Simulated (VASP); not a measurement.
```
CELL_PARAMETERS angstrom
      2.72794     0.00000     0.00000
      0.00000     2.72794     0.00000
      0.00000     0.00000     3.75704
ATOMIC_POSITIONS crystal
  Fe 0.00000 0.00000 0.00000
  Pt 0.50000 0.50000 0.50000
```
Starting moments (μB, in the order of the record's atoms Fe Pt): 2.9 0.3.

Method: PBE GGA, VASP's PBE PAW potentials (set 64) (plane waves; VASP). Settings: 480 eV cut-off, 16×16×12 Γ-centred mesh, first-order Methfessel-Paxton smearing of 0.10 eV, potentials Fe Pt.

Each row applies one change to this cell, which was relaxed at other settings and keeps the small stress of the first row; at a fixed cut-off the stress holds a Pulay part, so it need not integrate to ΔE exactly. Stress is in GPa, positive when the cell is compressed.

```
change                             ΔE (meV/atom)    σxx    σyy    σzz  largest shear component, with its sign (GPa)  largest force (eV/Å)  moment (μB)
---------------------------------  -------------  -----  -----  -----  --------------------------------------------  --------------------  -----------
none                                         0.0   0.12   0.12   0.46                                          0.00                 0.000         3.29
uniaxial strain of +0.5 % along z            0.1  -0.62  -0.62  -1.05                                          0.00                 0.000         3.29
uniaxial strain of -0.5 % along z            0.5   0.90   0.90   2.06                                          0.00                 0.000         3.29
uniaxial strain of +1.0 % along z            0.9  -1.35  -1.35  -2.50                                          0.00                 0.000         3.29
uniaxial strain of -1.0 % along z            1.8   1.70   1.70   3.71                                          0.00                 0.000         3.29
uniaxial strain of +1.5 % along z            2.3  -2.05  -2.05  -3.89                                          0.00                 0.000         3.29
uniaxial strain of -1.5 % along z              …      …      …      …                                             …                     …            …
uniaxial strain of +2.0 % along z            4.2  -2.72  -2.72  -5.23                                          0.00                 0.000         3.30
uniaxial strain of -2.0 % along z              …      …      …      …                                             …                     …            …
uniaxial strain of +2.5 % along z            6.8  -3.37  -3.37  -6.54                                          0.00                 0.000         3.30
uniaxial strain of -2.5 % along z           10.2   4.38   4.38   8.82                                          0.00                 0.000         3.29
uniaxial strain of +3.0 % along z            9.9  -3.98  -3.98  -7.81                                          0.00                 0.000         3.30
uniaxial strain of -3.0 % along z           14.4   5.37   5.37  10.55                                          0.00                 0.000         3.28
```

### Question
Fill in the missing entries.

### Answer

- uniaxial strain of -2.0 % along z, ΔE (meV/atom): 6.6
- uniaxial strain of -2.0 % along z, σxx: 3.45
- uniaxial strain of -2.0 % along z, σyy: 3.45
- uniaxial strain of -2.0 % along z, σzz: 7.10
- uniaxial strain of -2.0 % along z, largest shear component, with its sign (GPa): 0.00
- uniaxial strain of -2.0 % along z, largest force (eV/Å): 0.000
- uniaxial strain of -2.0 % along z, moment (μB): 3.29
- uniaxial strain of -1.5 % along z, ΔE (meV/atom): 3.9
- uniaxial strain of -1.5 % along z, σxx: 2.56
- uniaxial strain of -1.5 % along z, σyy: 2.56
- uniaxial strain of -1.5 % along z, σzz: 5.40
- uniaxial strain of -1.5 % along z, largest shear component, with its sign (GPa): 0.00
- uniaxial strain of -1.5 % along z, largest force (eV/Å): 0.000
- uniaxial strain of -1.5 % along z, moment (μB): 3.29

Failed runs are left out, and for metals the shear rows, which the mesh's noise covers.

The compound is FePt in the L1_0 structure. The spin order is the one that the start imposed; others were not tried in this run.
